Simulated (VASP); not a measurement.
Computed with PBEsol GGA, VASP's PBE PAW potentials (set 64) (plane waves; VASP).

The input files of a VASP run:

**INCAR**
```
SYSTEM = Eu
PREC = Accurate
ENCUT = 400
EDIFF = 1E-7
NELM = 100
ALGO = Normal
LREAL = .FALSE.
LASPH = .TRUE.
ISMEAR = 0
SIGMA = 0.05
GGA = PS
LMAXMIX = 6
LWAVE = .FALSE.
LCHARG = .FALSE.
LORBIT = 11
ICHARG = 11
```

POSCAR:
```
Eu
1
    0.0000000000     2.7390491580     2.7390491580
    2.7390491580     0.0000000000     2.7390491580
    2.7390491580     2.7390491580     0.0000000000
Eu
1
Direct
  0.0000000000   0.0000000000   0.0000000000
```

### KPOINTS
```
k-points along high-symmetry lines
15
Line-mode
Reciprocal
  0.000000   0.000000   0.000000 ! GAMMA
  0.500000   0.000000   0.500000 ! X

  0.500000   0.000000   0.500000 ! X
  0.625000   0.250000   0.625000 ! U

  0.375000   0.375000   0.750000 ! K
  0.000000   0.000000   0.000000 ! GAMMA

  0.000000   0.000000   0.000000 ! GAMMA
  0.500000   0.500000   0.500000 ! L

  0.500000   0.500000   0.500000 ! L
  0.500000   0.250000   0.750000 ! W

  0.500000   0.250000   0.750000 ! W
  0.500000   0.000000   0.500000 ! X
```

POTCAR, in this order: Eu_2 (PBE.64 set). Program: vasp_std. Read from the step before: CHGCAR.

Output of the run:

**OUTCAR**
```
 ion  position               nearest neighbor table
   1  0.000  0.000  0.000-
  LATTYP: Found a face centered cubic cell.
 ALAT       =     5.4780983160
 Subroutine PRICEL returns:
 Original cell was already a primitive cell.
 Subroutine GETGRP returns: Found 48 space group operations
The static configuration has the point symmetry O_h .
The dynamic configuration has the point symmetry O_h .
 Subroutine INISYM returns: Found 48 space group operations
   k-points           NKPTS =     90   k-points in BZ     NKDIM =     90   number of bands    NBANDS=      8
   number of dos      NEDOS =    301   number of ions     NIONS =      1
   total plane-waves  NPLWV =  21952
   dimension x,y,z NGX =    28 NGY =   28 NGZ =   28
   dimension x,y,z NGXF=    56 NGYF=   56 NGZF=   56
   ions per type =               1
   PREC   = accura    normal or accurate (medium, high low for compatibility)
   ISTART =      0    job   : 0-new  1-cont  2-samecut
   ICHARG =     11    charge: 1-file 2-atom 10-const
   ISPIN  =      1    spin polarized calculation?
   LNONCOLLINEAR =      F non collinear calculations
   LSORBIT =      F    spin-orbit coupling
   INIWAV =      1    electr: 0-lowe 1-rand  2-diag
   ENCUT  =  400.0 eV  29.40 Ry    5.42 a.u.   6.32  6.32  6.32*2*pi/ulx,y,z
   NELM   =    100;   NELMIN=  2; NELMDL= -5     # of ELM steps
...
```

### OSZICAR
```
       N       E                     dE             d eps       ncg     rms          rms(c)
DAV:   1     0.720088926786E+01    0.72009E+01   -0.34012E+03  1544   0.669E+02
DAV:   2    -0.262513992366E+01   -0.98260E+01   -0.95886E+01  2096   0.935E+01
DAV:   3    -0.274933245963E+01   -0.12419E+00   -0.11817E+00  1936   0.801E+00
DAV:   4    -0.275137344455E+01   -0.20410E-02   -0.19206E-02  2360   0.116E+00
DAV:   5    -0.275137578893E+01   -0.23444E-05   -0.23445E-05  1952   0.365E-02
DAV:   6    -0.275137579745E+01   -0.85183E-08   -0.83807E-08  2304   0.279E-03
   1 F= -.27513758E+01 E0= -.27489289E+01  d E =-.489386E-02
```

File OUTCAR:
```
 val. band max:        1.8502033079   @ k =   0.5000   0.2500   0.7500

 cond. band min:       1.8627594753   @ k =   0.5000   0.2679   0.7321



 k-point     1 :       0.0000    0.0000    0.0000
  band No.  band energies     occupation
      1     -16.5519      2.00000
      2     -16.5519      2.00000
      3     -16.5519      2.00000
      4      -2.0577      2.00000
      5       4.4270      0.00000
      6       4.4270      0.00000
      7       4.4270      0.00000
      8       6.5002      0.00000

 k-point     2 :       0.0357    0.0000    0.0357
  band No.  band energies     occupation
      1     -16.5594      2.00000
      2     -16.5545      2.00000
      3     -16.5545      2.00000
      4      -2.0175      2.00000
      5       4.3675      0.00000
      6       4.4497      0.00000
      7       4.4497      0.00000
      8       6.4247      0.00000

 k-point     3 :       0.0714    0.0000    0.0714
  band No.  band energies     occupation
      1     -16.5813      2.00000
      2     -16.5620      2.00000
      3     -16.5620      2.00000
      4      -1.8982      2.00000
      5       4.2022      0.00000
      6       4.5179      0.00000
      7       4.5179      0.00000
      8       6.2075      0.00000

 k-point     4 :       0.1071    0.0000    0.1071
  band No.  band energies     occupation
      1     -16.6162      2.00000
      2     -16.5742      2.00000
      3     -16.5742      2.00000
      4      -1.7038      2.00000
      5       3.9616      0.00000
      6       4.6315      0.00000
      7       4.6315      0.00000
      8       5.8780      0.00000

 k-point     5 :       0.1429    0.0000    0.1429
  band No.  band energies     occupation
      1     -16.6618      2.00000
      2     -16.5904      2.00000
      3     -16.5904      2.00000
      4      -1.4411      2.00000
      5       3.6789      0.00000
      6       4.7909      0.00000
      7       4.7909      0.00000
      8       5.4770      0.00000
...
```

The 4f electrons are frozen in the core of the lanthanide potential, so the 4f levels and their magnetism are missing. The run gives a metal: the "val. band max" and "cond. band min" lines are only the nearest levels below and above the Fermi level on this path, not the edges of a gap. The density is held fixed in this step, so its total energy and stress have no physical meaning.

The structure was generated: Eu was put into the fcc type (Fm-3m), which need not be its known phase. It was relaxed first, which changed the volume by -16 %.
